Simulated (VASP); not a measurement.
All values below come from LDA (Ceperley-Alder, Perdew-Zunger), VASP's LDA PAW potentials (set 64) (plane waves; VASP).

VASP ran on this input.

POSCAR:
```
TlSe
1
   -3.6068521046     3.6068521046     3.6422891070
    3.6068521046    -3.6068521046     3.6422891070
    3.6068521046     3.6068521046    -3.6422891070
Tl Se
4 4
Direct
  0.7288647534   0.2288647534   0.9577295068
  0.2288647534   0.2711352466   0.5000000000
  0.7711352466   0.7288647534   0.5000000000
  0.2711352466   0.7711352466   0.0422704932
  0.7500000000   0.7500000000   0.0000000000
  0.2500000000   0.2500000000   0.0000000000
  0.7500000000   0.2500000000   0.5000000000
  0.2500000000   0.7500000000   0.5000000000
```

### KPOINTS
```
Automatic mesh
0
Gamma
6 6 6
0 0 0
```

### INCAR
```
! general
SYSTEM  = TlSe
PREC    = Accurate
ENCUT   = 400   ! plane-wave cut-off (eV)
LREAL   = .FALSE.   ! projection in real space or not
LASPH   = .TRUE.   ! aspherical one-centre terms

! electronic loop
EDIFF   = 1E-6
NELM    = 100
ALGO    = Normal   ! blocked Davidson
LMAXMIX = 4   ! l cut-off of mixed one-centre charges

! smearing
ISMEAR  = 1   ! Methfessel-Paxton
SIGMA   = 0.1

! ions
IBRION  = 2   ! conjugate gradients
NSW     = 60
ISIF    = 3   ! ions, shape and volume
EDIFFG  = -0.02   ! ionic stop

! output
LWAVE   = .FALSE.
LCHARG  = .FALSE.
```

POTCAR, in this order: Tl_d Se (LDA.64 set). Program: vasp_std.

Output

OSZICAR:
```
...
DAV:   7    -0.291016221550E+02    0.19384E-05   -0.16160E-05  2770   0.136E-02    0.176E-02
DAV:   8    -0.291016218820E+02    0.27298E-06   -0.31624E-06  2255   0.729E-03
   4 F= -.29101622E+02 E0= -.29102608E+02  d E =-.610777E-02
       N       E                     dE             d eps       ncg     rms          rms(c)
DAV:   1    -0.291396930190E+02   -0.38071E-01   -0.16404E+01  2765   0.158E+01    0.126E+00
DAV:   2    -0.291156866931E+02    0.24006E-01   -0.21839E-01  2929   0.275E+00    0.546E-01
DAV:   3    -0.291068362642E+02    0.88504E-02   -0.15829E-02  2971   0.716E-01    0.318E-01
DAV:   4    -0.291056930113E+02    0.11433E-02   -0.31878E-03  3152   0.272E-01    0.111E-01
DAV:   5    -0.291055635807E+02    0.12943E-03   -0.87917E-04  3256   0.102E-01    0.377E-02
DAV:   6    -0.291055678756E+02   -0.42950E-05   -0.76962E-05  2880   0.354E-02    0.129E-02
DAV:   7    -0.291055676764E+02    0.19927E-06   -0.60980E-06  2383   0.781E-03
   5 F= -.29105568E+02 E0= -.29106076E+02  d E =-.100536E-01
       N       E                     dE             d eps       ncg     rms          rms(c)
DAV:   1    -0.291075551166E+02   -0.19872E-02   -0.25179E-01  2755   0.197E+00    0.172E-01
DAV:   2    -0.291070913883E+02    0.46373E-03   -0.36824E-03  2882   0.365E-01    0.659E-02
DAV:   3    -0.291069600491E+02    0.13134E-03   -0.28632E-04  2996   0.952E-02    0.424E-02
DAV:   4    -0.291069439636E+02    0.16086E-04   -0.51359E-05  3157   0.327E-02    0.161E-02
DAV:   5    -0.291069414413E+02    0.25223E-05   -0.15530E-05  2714   0.137E-02    0.515E-03
DAV:   6    -0.291069415023E+02   -0.61033E-07   -0.14367E-06  1676   0.517E-03
   6 F= -.29106942E+02 E0= -.29107510E+02  d E =-.137383E-02
       N       E                     dE             d eps       ncg     rms          rms(c)
DAV:   1    -0.291160579796E+02   -0.91165E-02   -0.22643E+00  2745   0.591E+00    0.514E-01
DAV:   2    -0.291118806744E+02    0.41773E-02   -0.33168E-02  2887   0.109E+00    0.197E-01
DAV:   3    -0.291107034365E+02    0.11772E-02   -0.25840E-03  3015   0.285E-01    0.127E-01
DAV:   4    -0.291105633453E+02    0.14009E-03   -0.47920E-04  3157   0.970E-02    0.501E-02
DAV:   5    -0.291105374775E+02    0.25868E-04   -0.15708E-04  3197   0.430E-02    0.158E-02
DAV:   6    -0.291105381482E+02   -0.67073E-06   -0.14350E-05  2691   0.152E-02    0.593E-03
DAV:   7    -0.291105381026E+02    0.45668E-07   -0.14053E-06  1590   0.394E-03
   7 F= -.29110538E+02 E0= -.29111279E+02  d E =-.497043E-02
       N       E                     dE             d eps       ncg     rms          rms(c)
DAV:   1    -0.291377491798E+02   -0.27211E-01   -0.90472E+00  2745   0.118E+01    0.103E+00
DAV:   2    -0.291207431678E+02    0.17006E-01   -0.13297E-01  2892   0.217E+00    0.395E-01
DAV:   3    -0.291159899546E+02    0.47532E-02   -0.10298E-02  2997   0.574E-01    0.253E-01
DAV:   4    -0.291154180260E+02    0.57193E-03   -0.16656E-03  3078   0.197E-01    0.797E-02
DAV:   5    -0.291153528513E+02    0.65175E-04   -0.52600E-04  3244   0.713E-02    0.299E-02
DAV:   6    -0.291153534839E+02   -0.63256E-06   -0.42101E-05  2860   0.264E-02    0.104E-02
DAV:   7    -0.291153536242E+02   -0.14034E-06   -0.59485E-06  2646   0.750E-03
   8 F= -.29115354E+02 E0= -.29116332E+02  d E =-.978595E-02
       N       E                     dE             d eps       ncg     rms          rms(c)
DAV:   1    -0.292070507676E+02   -0.91697E-01   -0.36155E+01  2760   0.235E+01    0.208E+00
DAV:   2    -0.291366111913E+02    0.70440E-01   -0.53514E-01  2892   0.431E+00    0.795E-01
DAV:   3    -0.291172636472E+02    0.19348E-01   -0.41735E-02  3042   0.116E+00    0.503E-01
DAV:   4    -0.291148885472E+02    0.23751E-02   -0.54124E-03  2992   0.391E-01    0.130E-01
DAV:   5    -0.291147994108E+02    0.89136E-04   -0.13249E-03  3242   0.115E-01    0.520E-02
DAV:   6    -0.291147886386E+02    0.10772E-04   -0.14463E-04  3037   0.437E-02    0.172E-02
DAV:   7    -0.291147905871E+02   -0.19485E-05   -0.19814E-05  2699   0.155E-02    0.710E-03
DAV:   8    -0.291147901977E+02    0.38936E-06   -0.22389E-06  1724   0.459E-03
   9 F= -.29114790E+02 E0= -.29115817E+02  d E =-.922252E-02
       N       E                     dE             d eps       ncg     rms          rms(c)
DAV:   1    -0.291434544885E+02   -0.28664E-01   -0.10607E+01  2745   0.130E+01    0.114E+00
DAV:   2    -0.291234638182E+02    0.19991E-01   -0.15385E-01  2890   0.239E+00    0.439E-01
DAV:   3    -0.291176660080E+02    0.57978E-02   -0.12137E-02  3028   0.622E-01    0.284E-01
DAV:   4    -0.291169427723E+02    0.72324E-03   -0.20551E-03  3068   0.219E-01    0.960E-02
DAV:   5    -0.291168583206E+02    0.84452E-04   -0.67358E-04  3240   0.801E-02    0.354E-02
DAV:   6    -0.291168582525E+02    0.68093E-07   -0.52877E-05  2885   0.302E-02    0.111E-02
DAV:   7    -0.291168584745E+02   -0.22196E-06   -0.70401E-06  2651   0.836E-03
  10 F= -.29116858E+02 E0= -.29117940E+02  d E =-.112908E-01
       N       E                     dE             d eps       ncg     rms          rms(c)
DAV:   1    -0.291176804547E+02   -0.82220E-03   -0.33956E-01  2710   0.220E+00    0.750E-02
DAV:   2    -0.291178505168E+02   -0.17006E-03   -0.29561E-03  3039   0.326E-01    0.374E-02
DAV:   3    -0.291178017151E+02    0.48802E-04   -0.93622E-05  2938   0.549E-02    0.121E-02
DAV:   4    -0.291177984239E+02    0.32912E-05   -0.14927E-05  2979   0.176E-02    0.503E-03
DAV:   5    -0.291177980913E+02    0.33264E-06   -0.30963E-06  1611   0.584E-03
  11 F= -.29117798E+02 E0= -.29118842E+02  d E =-.939617E-03
       N       E                     dE             d eps       ncg     rms          rms(c)
DAV:   1    -0.291192826739E+02   -0.14842E-02   -0.30536E+00  2710   0.660E+00    0.225E-01
DAV:   2    -0.291207841417E+02   -0.15015E-02   -0.26504E-02  3039   0.977E-01    0.113E-01
DAV:   3    -0.291203443589E+02    0.43978E-03   -0.85959E-04  2940   0.165E-01    0.380E-02
DAV:   4    -0.291203119405E+02    0.32418E-04   -0.16020E-04  3100   0.551E-02    0.162E-02
DAV:   5    -0.291203081658E+02    0.37747E-05   -0.33524E-05  3126   0.192E-02    0.813E-03
DAV:   6    -0.291203082863E+02   -0.12049E-06   -0.29162E-06  2137   0.727E-03
  12 F= -.29120308E+02 E0= -.29121219E+02  d E =-.344981E-02
       N       E                     dE             d eps       ncg     rms          rms(c)
DAV:   1    -0.291200640934E+02    0.24407E-03   -0.12206E+01  2710   0.132E+01    0.447E-01
DAV:   2    -0.291259834984E+02   -0.59194E-02   -0.10508E-01  3039   0.194E+00    0.226E-01
DAV:   3    -0.291242371082E+02    0.17464E-02   -0.34028E-03  2904   0.327E-01    0.753E-02
DAV:   4    -0.291241110946E+02    0.12601E-03   -0.61035E-04  3100   0.109E-01    0.319E-02
DAV:   5    -0.291240970899E+02    0.14005E-04   -0.12467E-04  3203   0.376E-02    0.162E-02
DAV:   6    -0.291240976193E+02   -0.52947E-06   -0.11143E-05  2789   0.140E-02    0.510E-03
DAV:   7    -0.291240975916E+02    0.27699E-07   -0.87796E-07  1550   0.321E-03
  13 F= -.29124098E+02 E0= -.29124734E+02  d E =-.723912E-02
       N       E                     dE             d eps       ncg     rms          rms(c)
DAV:   1    -0.291128665230E+02    0.11231E-01   -0.48854E+01  2705   0.264E+01    0.888E-01
DAV:   2    -0.291357656316E+02   -0.22899E-01   -0.41162E-01  3021   0.384E+00    0.451E-01
DAV:   3    -0.291288053985E+02    0.69602E-02   -0.12932E-02  2927   0.642E-01    0.140E-01
DAV:   4    -0.291283575078E+02    0.44789E-03   -0.13818E-03  2973   0.195E-01    0.495E-02
DAV:   5    -0.291283487086E+02    0.87992E-05   -0.18713E-04  3041   0.499E-02    0.281E-02
DAV:   6    -0.291283484870E+02    0.22165E-06   -0.19044E-05  2885   0.181E-02    0.809E-03
DAV:   7    -0.291283487020E+02   -0.21507E-06   -0.22235E-06  2072   0.558E-03
  14 F= -.29128349E+02 E0= -.29128693E+02  d E =-.114902E-01
```

OUTCAR:
```
------------------------ aborting loop because EDIFF is reached ----------------------------------------
  FORCE on cell =-STRESS in cart. coord.  units (eV):
  Direction    XX          YY          ZZ          XY          YZ          ZX
  --------------------------------------------------------------------------------------
  Total        0.0276941      0.0276941      0.0788551      0.0000000     -0.0000000     -0.0000000
  in kB        0.2358262      0.2358262      0.6714830      0.0000000     -0.0000000     -0.0000000
  external PRESSURE =       0.3810451 kB  Pullay stress =       0.0000000 kB
  volume of cell :      188.15
      direct lattice vectors                 reciprocal lattice vectors
    -3.612567755  3.612567755  3.604239266     0.000000000  0.138405709  0.138725529
     3.612567755 -3.612567755  3.604239266     0.138405709  0.000000000  0.138725529
     3.612567755  3.612567755 -3.604239266     0.138405709  0.138405709  0.000000000
  FREE ENERGIE OF THE ION-ELECTRON SYSTEM (eV)
  ---------------------------------------------------
  free  energy   TOTEN  =       -29.1283487020 eV

  energy  without entropy=      -29.1293812485  energy(sigma->0) =      -29.12869288

 reached required accuracy - stopping structural energy minimisation
```
(Selected blocks of OUTCAR.)

CONTCAR:
```
TlSe
   1.00000000000000
    -3.6125677552736679    3.6125677552736679    3.6042392660646239
     3.6125677552736679   -3.6125677552736679    3.6042392660646239
     3.6125677552736679    3.6125677552736679   -3.6042392660646239
  Tl              Se
     4     4
Direct
     0.7435560468617411    0.2435560468617412    0.9871120937234752
     0.2435560468617412    0.2564439531382589    0.5000000000000000
     0.7564439531382589    0.7435560468617411    0.5000000000000000
     0.2564439531382589    0.7564439531382589    0.0128879062765247
     0.7500000000000000    0.7500000000000000    0.0000000000000000
     0.2500000000000000    0.2500000000000000    0.0000000000000000
     0.7500000000000000    0.2500000000000000    0.5000000000000000
     0.2500000000000000    0.7500000000000000    0.5000000000000000
```

File OUTCAR:
```
 val. band max:        5.7611779710   @ k =   0.5000   0.5000   0.5000

 cond. band min:       5.7706437513   @ k =   0.5000   0.5000   0.5000


 Fermi energy:         5.7622745771

 k-point     1 :       0.0000    0.0000    0.0000
  band No.  band energies     occupation
      1      -7.8921      2.00000
      2      -6.8745      2.00000
      3      -6.8737      2.00000
      4      -6.8616      2.00000
      5      -5.3319      2.00000
      6      -5.3289      2.00000
      7      -5.1746      2.00000
      8      -5.1721      2.00000
      9      -5.1721      2.00000
     10      -5.0441      2.00000
     11      -5.0426      2.00000
     12      -5.0424      2.00000
     13      -5.0424      2.00000
     14      -5.0419      2.00000
     15      -5.0419      2.00000
     16      -4.9302      2.00000
     17      -4.9285      2.00000
     18      -4.9285      2.00000
     19      -4.7743      2.00000
     20      -4.7722      2.00000
     21      -4.7722      2.00000
     22      -4.3054      2.00000
     23      -4.3031      2.00000
     24      -4.2980      2.00000
     25       0.9728      2.00000
     26       1.0303      2.00000
     27       1.0303      2.00000
     28       1.2367      2.00000
     29       1.3043      2.00000
     30       1.3081      2.00000
     31       1.3081      2.00000
     32       1.3669      2.00000
     33       1.3669      2.00000
     34       1.4034      2.00000
     35       4.4431      2.00000
     36       4.4431      2.00000
     37       4.4638      2.00000
     38       5.8718     -0.06483
     39       5.8718     -0.06483
     40       5.8854     -0.07090
     41      11.7178      0.00000
     42      11.7178      0.00000
     43      11.7221      0.00000
     44      11.7364      0.00000
     45      11.8030      0.00000

 k-point     2 :       0.1667   -0.0000    0.0000
  band No.  band energies     occupation
      1      -7.7863      2.00000
      2      -6.8696      2.00000
      3      -6.8294      2.00000
...
```

Unless said otherwise, spin-orbit coupling is left out, though it shifts the bands of the heavy elements here.

The compound is TlSe in the sg140 structure. This run relaxes it. Symmetry was kept, so distortions that lower it aren't found. The start is the result of an earlier pass.
